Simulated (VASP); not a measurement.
# EuN (Fm-3m) in VASP: notebook

The runs below take EuN through single point, with LDA+U.

Program: VASP 6.6.1. These are calculated values, not measurements. Logs are shortened: lines on timing, memory, paths and dates and some standing lists are left out, and cuts for length are marked.

## (1) The cell of the first run

Symmetry: Fm-3m, No. 225, cubic system. Conventional cell: a = 5.014 Å, b = 5.014 Å, c = 5.014 Å, α = 90.00°, β = 90.00°, γ = 90.00°. Eu (site symmetry m-3m) has 6 N at 2.51 Å within 3.3 Å. N (site symmetry m-3m) has 6 Eu at 2.51 Å within 3.3 Å.

## (2) Single point, LDA+U, collinear spin, ferromagnetic start

The input, INCAR:

```
SYSTEM = EuN
ALGO     = Normal         ! electronic algorithm
EDIFF    = 1E-6           ! SCF threshold, eV
ENCUT    = 600            ! plane-wave cutoff, eV
GGA      = CA             ! functional
GGA_COMPAT= .FALSE.      
ISIF     = 2              ! what is computed and relaxed
ISMEAR   = 0              ! smearing method
ISPIN    = 2              ! spin polarisation
LASPH    = .TRUE.         ! aspherical terms in the spheres
LCHARG   = .TRUE.         ! write CHGCAR
LDAU     = .TRUE.         ! DFT+U
LDAUJ    = 0 0          
LDAUL    = 3 -1           ! shell
LDAUPRINT= 1            
LDAUTYPE = 2            
LDAUU    = 5 0            ! U, eV
LELF     = .TRUE.         ! ELF
LMAXMIX  = 6              ! l up to which the mixer works
LORBIT   = 11             ! projections on sites
LREAL    = .FALSE.        ! projectors in reciprocal space
LVHAR    = .TRUE.       
LWAVE    = .FALSE.        ! write WAVECAR
MAGMOM   = 3 0            ! initial moments
NBANDS   = 22             ! bands
NELM     = 200            ! most SCF steps
NUPDOWN  = 3.0            ! fixed moment
PREC     = Accurate       ! precision mode
SIGMA    = 0.05           ! smearing width, eV
```

The input, KPOINTS:

```
k-points
0
G
  7 7 7
  0 0 0
```

The input, POSCAR:

```
EuN
1.0
    0.0000000000      2.5069990500      2.5069990500
    2.5069990500      0.0000000000      2.5069990500
    2.5069990500      2.5069990500      0.0000000000
Eu N
1 1
Direct
    0.5000000000      0.5000000000      0.5000000000
    0.0000000000      0.0000000000      0.0000000000
```

Potentials or basis: VASP PAW PBE potentials, release 64 (Eu, N).

On the command line:

```sh
cat potpaw_PBE.64/Eu/POTCAR potpaw_PBE.64/N/POTCAR > POTCAR
mpirun -np 1 vasp_std > vasp.out
```

OUTCAR:

```text
SYSTEM = EuN
   EDIFF = 1E-6
   ENCUT = 600
   GGA = CA
   ISIF = 2
   ISMEAR = 0
   ISPIN = 2
   LASPH = .TRUE.
   LORBIT = 11
   LREAL = .FALSE.
   NELM = 200
   NUPDOWN = 3.0
   PREC = Accurate

 ion  position               nearest neighbor table
   1  0.500  0.500  0.500-   2 2.51   2 2.51   2 2.51   2 2.51   2 2.51   2 2.51
   2  0.000  0.000  0.000-   1 2.51   1 2.51   1 2.51   1 2.51   1 2.51   1 2.51

  LATTYP: Found a face centered cubic cell.
 ALAT       =     5.0139981000

  Lattice vectors:

 A1 = (   0.0000000000,   2.5069990500,   2.5069990500)
 A2 = (   2.5069990500,   0.0000000000,   2.5069990500)
 A3 = (   2.5069990500,   2.5069990500,   0.0000000000)

Analysis of symmetry for initial positions (statically):
=====================================================================
 Subroutine PRICEL returns:
 Original cell was already a primitive cell.

 Routine SETGRP: Setting up the symmetry group for a
 face centered cubic supercell.

 Subroutine GETGRP returns: Found 48 space group operations
 (whereof 48 operations were pure point group operations)
 out of a pool of 48 trial point group operations.

The static configuration has the point symmetry O_h .

Analysis of symmetry for dynamics (positions and initial velocities):
=====================================================================
 Subroutine PRICEL returns:
 Original cell was already a primitive cell.

 Routine SETGRP: Setting up the symmetry group for a
 face centered cubic supercell.

 Subroutine GETGRP returns: Found 48 space group operations
 (whereof 48 operations were pure point group operations)
 out of a pool of 48 trial point group operations.

The dynamic configuration has the point symmetry O_h .

Analysis of structural, dynamic, and magnetic symmetry:
=====================================================================
 Subroutine PRICEL returns:
 Original cell was already a primitive cell.

 Routine SETGRP: Setting up the symmetry group for a
 face centered cubic supercell.

 Subroutine GETGRP returns: Found 48 space group operations
 (whereof 48 operations were pure point group operations)
 out of a pool of 48 trial point group operations.

The overall configuration has the point symmetry O_h .

 Subroutine INISYM returns: Found 48 space group operations
 (whereof 48 operations are pure point group operations),
 and found     1 'primitive' translations

----------------------------------------------------------------------------------------

                                     Primitive cell

  volume of cell :      31.5132

  direct lattice vectors                    reciprocal lattice vectors
     0.000000000  2.506999050  2.506999050    -0.199441639  0.199441639  0.199441639
     2.506999050  0.000000000  2.506999050     0.199441639 -0.199441639  0.199441639
     2.506999050  2.506999050  0.000000000     0.199441639  0.199441639 -0.199441639

  length of vectors
     3.545432057  3.545432057  3.545432057     0.345443052  0.345443052  0.345443052

  position of ions in fractional coordinates (direct lattice)
     0.500000000  0.500000000  0.500000000
     0.000000000  0.000000000  0.000000000

  ion indices of the primitive-cell ions
   primitive index   ion index
                 1           1
                 2           2

----------------------------------------------------------------------------------------

 KPOINTS: k-points

[... 84 lines left out ...]
  Fermi-wavevector in a.u.,A,eV,Ry     =   1.452284  2.744419 28.696440  2.109129
  Thomas-Fermi vector in A             =   2.569684
   LORBIT       =     11    0 simple, 1 ext, 2 COOP (PROOUT), +10 PAW based schemes
 LDA+U is selected, type is set to LDAUTYPE =  2
   angular momentum for each species LDAUL =     3   -1
   U (eV)           for each species LDAUU =   5.0  0.0
   J (eV)           for each species LDAUJ =   0.0  0.0
   GGA     = CA    functional components
   LHFCALC =     F    Hartree Fock is set to
   AEXX    =    0.0000 exact exchange contribution
   IVDW    =     0    specifies the selected vdW correction
   LEPSILON=     F    determine dielectric tensor
   LRPA    =     F    only Hartree local field effects (RPA)
 spin polarized calculation
 Gauss-broadening in eV      SIGMA  =   0.05
  energy-cutoff  :      600.00
  volume of cell :       31.51
 maximum number of plane-waves:      1067
   NGX = 15   NGY = 15   NGZ = 15

atom =   1  type =  1  l = 3

 onsite density matrix

spin component  1

  0.8556  0.0000 -0.0924  0.0000  0.0000 -0.0000  0.0000
  0.0000  0.0003 -0.0000  0.0000 -0.0000  0.0000 -0.0000
 -0.0924 -0.0000  0.9033 -0.0000  0.0000 -0.0000 -0.0000
  0.0000  0.0000 -0.0000  0.7840  0.0000 -0.0000 -0.0000
  0.0000 -0.0000  0.0000  0.0000  0.9033  0.0000  0.0924
 -0.0000  0.0000 -0.0000 -0.0000  0.0000  0.9748 -0.0000
  0.0000 -0.0000 -0.0000 -0.0000  0.0924 -0.0000  0.8556

spin component  2

  0.0127 -0.0000  0.0049 -0.0000  0.0000  0.0000  0.0000
 -0.0000  0.9748  0.0000 -0.0000  0.0000 -0.0000 -0.0000
  0.0049  0.0000  0.0102 -0.0000  0.0000  0.0000  0.0000
 -0.0000 -0.0000 -0.0000  0.0165 -0.0000  0.0000  0.0000
  0.0000  0.0000  0.0000 -0.0000  0.0102 -0.0000 -0.0049
  0.0000 -0.0000  0.0000  0.0000 -0.0000  0.0064  0.0000
  0.0000 -0.0000  0.0000  0.0000 -0.0049  0.0000  0.0127

 occupancies and eigenvectors

  o =  0.0003  v = -0.0000 -1.0000  0.0000 -0.0000  0.0000 -0.0000  0.0000  0.0000  0.0000  0.0000  0.0000  0.0000  0.0000  0.0000      0.0000  0.0000  0.0000  0.0000  0.0000  0.0000  0.0000  0.0000  0.0000  0.0000  0.0000  0.0000  0.0000  0.0000
  o =  0.0064  v =  0.0000  0.0000  0.0000  0.0000  0.0000  0.0000  0.0000 -0.0000  0.0000  0.0000  0.0000 -0.0000 -1.0000 -0.0000      0.0000  0.0000  0.0000  0.0000  0.0000  0.0000  0.0000  0.0000  0.0000  0.0000  0.0000  0.0000  0.0000  0.0000
  o =  0.0064  v =  0.0000  0.0000  0.0000  0.0000  0.0000  0.0000  0.0000  0.6124 -0.0000 -0.7906  0.0000  0.0004 -0.0000  0.0003      0.0000  0.0000  0.0000  0.0000  0.0000  0.0000  0.0000  0.0000  0.0000  0.0000  0.0000  0.0000  0.0000  0.0000
  o =  0.0064  v =  0.0000  0.0000  0.0000  0.0000  0.0000  0.0000  0.0000 -0.0003  0.0000  0.0004 -0.0000  0.7906 -0.0000  0.6124      0.0000  0.0000  0.0000  0.0000  0.0000  0.0000  0.0000  0.0000  0.0000  0.0000  0.0000  0.0000  0.0000  0.0000
  o =  0.0165  v =  0.0000  0.0000  0.0000  0.0000  0.0000  0.0000  0.0000 -0.0001 -0.0000 -0.0001 -1.0000 -0.0000 -0.0000  0.0001      0.0000  0.0000  0.0000  0.0000  0.0000  0.0000  0.0000  0.0000  0.0000  0.0000  0.0000  0.0000  0.0000  0.0000
  o =  0.0165  v =  0.0000  0.0000  0.0000  0.0000  0.0000  0.0000  0.0000  0.7906  0.0000  0.6124 -0.0001  0.0005  0.0000 -0.0006      0.0000  0.0000  0.0000  0.0000  0.0000  0.0000  0.0000  0.0000  0.0000  0.0000  0.0000  0.0000  0.0000  0.0000
  o =  0.0165  v =  0.0000  0.0000  0.0000  0.0000  0.0000  0.0000  0.0000 -0.0006 -0.0000 -0.0005 -0.0001  0.6124  0.0000 -0.7906      0.0000  0.0000  0.0000  0.0000  0.0000  0.0000  0.0000  0.0000  0.0000  0.0000  0.0000  0.0000  0.0000  0.0000
  o =  0.7840  v = -0.0000 -0.0000 -0.0000  0.9998  0.0113  0.0000 -0.0146  0.0000  0.0000  0.0000  0.0000  0.0000  0.0000  0.0000      0.0000  0.0000  0.0000  0.0000  0.0000  0.0000  0.0000  0.0000  0.0000  0.0000  0.0000  0.0000  0.0000  0.0000
  o =  0.7840  v = -0.0002 -0.0000 -0.0002  0.0184 -0.6123  0.0000  0.7904  0.0000  0.0000  0.0000  0.0000  0.0000  0.0000  0.0000      0.0000  0.0000  0.0000  0.0000  0.0000  0.0000  0.0000  0.0000  0.0000  0.0000  0.0000  0.0000  0.0000  0.0000
  o =  0.7840  v =  0.7906  0.0000  0.6124  0.0001 -0.0002 -0.0000  0.0002  0.0000  0.0000  0.0000  0.0000  0.0000  0.0000  0.0000      0.0000  0.0000  0.0000  0.0000  0.0000  0.0000  0.0000  0.0000  0.0000  0.0000  0.0000  0.0000  0.0000  0.0000
  o =  0.9748  v =  0.0000  0.0000  0.0000  0.0000  0.0000  0.0000  0.0000  0.0000 -1.0000  0.0000  0.0000 -0.0000 -0.0000  0.0000      0.0000  0.0000  0.0000  0.0000  0.0000  0.0000  0.0000  0.0000  0.0000  0.0000  0.0000  0.0000  0.0000  0.0000
  o =  0.9748  v =  0.0000  0.0000 -0.0000  0.0000 -0.0010 -1.0000 -0.0008  0.0000  0.0000  0.0000  0.0000  0.0000  0.0000  0.0000      0.0000  0.0000  0.0000  0.0000  0.0000  0.0000  0.0000  0.0000  0.0000  0.0000  0.0000  0.0000  0.0000  0.0000
  o =  0.9748  v = -0.0000  0.0000  0.0000 -0.0000  0.7906 -0.0013  0.6124  0.0000  0.0000  0.0000  0.0000  0.0000  0.0000  0.0000      0.0000  0.0000  0.0000  0.0000  0.0000  0.0000  0.0000  0.0000  0.0000  0.0000  0.0000  0.0000  0.0000  0.0000
  o =  0.9748  v = -0.6124  0.0000  0.7906 -0.0000 -0.0000 -0.0000 -0.0000  0.0000  0.0000  0.0000  0.0000  0.0000  0.0000  0.0000      0.0000  0.0000  0.0000  0.0000  0.0000  0.0000  0.0000  0.0000  0.0000  0.0000  0.0000  0.0000  0.0000  0.0000

 number of electron      22.0000001 magnetization       2.9999998

 Free energy of the ion-electron system (eV)
  ---------------------------------------------------
  ext. energy  EPLUGINS =         0.00000000
  ---------------------------------------------------
  free energy    TOTEN  =       -17.02910402 eV

  energy without entropy =      -17.02315496  energy(sigma->0) =      -17.02612949

 E-fermi :   6.3958     XC(G=0): -11.9066

 val. band max:        6.3512909776   @ k =  -0.2857   0.4286   0.1429
 cond. band min:       2.3965074448   @ k =   0.2857   0.1429   0.0000
 fundamental gap:     -3.9547835328
 Fermi energy:         2.3938713896

 spin component 1

 k-point     1 :       0.0000    0.0000    0.0000
  band No.  band energies     occupation
      1     -36.5225      1.00000
      2     -14.8259      1.00000
      3     -14.8259      1.00000
      4     -14.8259      1.00000
      5      -9.1625      1.00000
      6       1.1400      1.00000
[... 489 lines left out ...]
     21      15.4471      0.00000
     22      17.1685      0.00000
 Fermi energy:         6.3957737059

 spin component 2

 k-point     1 :       0.0000    0.0000    0.0000
  band No.  band energies     occupation
      1     -34.9194      1.00000
      2     -13.6684      1.00000
      3     -13.6684      1.00000
      4     -13.6684      1.00000
      5     -10.0128      1.00000
      6       2.1553      1.00000
[... 489 lines left out ...]
     21      15.4229      0.00000
     22      17.3639      0.00000

------------------------ aborting loop because EDIFF is reached ----------------------------------------

  FORCE on cell =-STRESS in cart. coord.  units (eV):
  Direction    XX          YY          ZZ          XY          YZ          ZX
  --------------------------------------------------------------------------------------
  -------------------------------------------------------------------------------------
  Total       -1.2183099     -1.2183099     -1.2183099      0.0000000      0.0000000      0.0000000
  in kB      -61.9406633    -61.9406633    -61.9406633      0.0000000      0.0000000      0.0000000
  external PRESSURE =     -61.9406633 kB  Pullay stress =       0.0000000 kB

 VOLUME and BASIS-vectors are now :
 -----------------------------------------------------------------------------
  energy-cutoff  :      600.00
  volume of cell :       31.51
      direct lattice vectors                 reciprocal lattice vectors
     0.000000000  2.506999050  2.506999050    -0.199441639  0.199441639  0.199441639
     2.506999050  0.000000000  2.506999050     0.199441639 -0.199441639  0.199441639
     2.506999050  2.506999050  0.000000000     0.199441639  0.199441639 -0.199441639

 POSITION                                       TOTAL-FORCE (eV/Angst)
 -----------------------------------------------------------------------------------
      2.50700      2.50700      2.50700        -0.000000      0.000000      0.000000
      0.00000      0.00000      0.00000         0.000000     -0.000000     -0.000000
 -----------------------------------------------------------------------------------
    total drift:                                0.000000      0.000000      0.000000

  FREE ENERGIE OF THE ION-ELECTRON SYSTEM (eV)
  ---------------------------------------------------
  free  energy   TOTEN  =       -17.0291040171 eV

  energy  without entropy=      -17.0231549620  energy(sigma->0) =      -17.02612949

 total charge

# of ion       s       p       d       f       tot
--------------------------------------------------
    1        2.038   5.664   0.640   6.311  14.653
    2        1.254   2.288   0.000   0.000   3.541
--------------------------------------------------
tot          3.292   7.951   0.640   6.311  18.195

 magnetization (x)

# of ion       s       p       d       f       tot
--------------------------------------------------
    1       -0.003  -0.085  -0.171   4.230   3.970
    2       -0.017  -0.518   0.000   0.000  -0.536
--------------------------------------------------
tot         -0.021  -0.604  -0.171   4.230   3.434
```

It took 2 min on 1 thread of Intel Xeon 8481C, shared host; peak memory 0.19 GiB.

What came out:

* Free energy: -17.0291 eV
* Pressure: -6.2 GPa
* Net moment: 3.00 μB per cell
* Site moments: Eu +3.97; N -0.54 μB
* Valence electrons inside the program's atomic spheres: Eu 14.65; N 3.54

Eigenvalues of the final occupation matrices:
```
    site  spin  trace                         eigenvalues
site 1 f     1   5.28  0.00 0.78 0.78 0.78 0.97 0.97 0.97
site 1 f     2   1.04  0.01 0.01 0.01 0.02 0.02 0.02 0.97
```

Caveat: the cell stands under tension; the PAW data sets were made with another functional, which shifts forces and pressure a little; spin-orbit coupling is left out, which moves the levels of the heavy elements; the total moment is fixed, so each spin has its own Fermi level and the state may be an excited one; a cell with one magnetic atom can't hold antiferromagnetic order, which such compounds often take. The state reached can hang on the start; a lower one may exist.

[end of part 1 of 2]
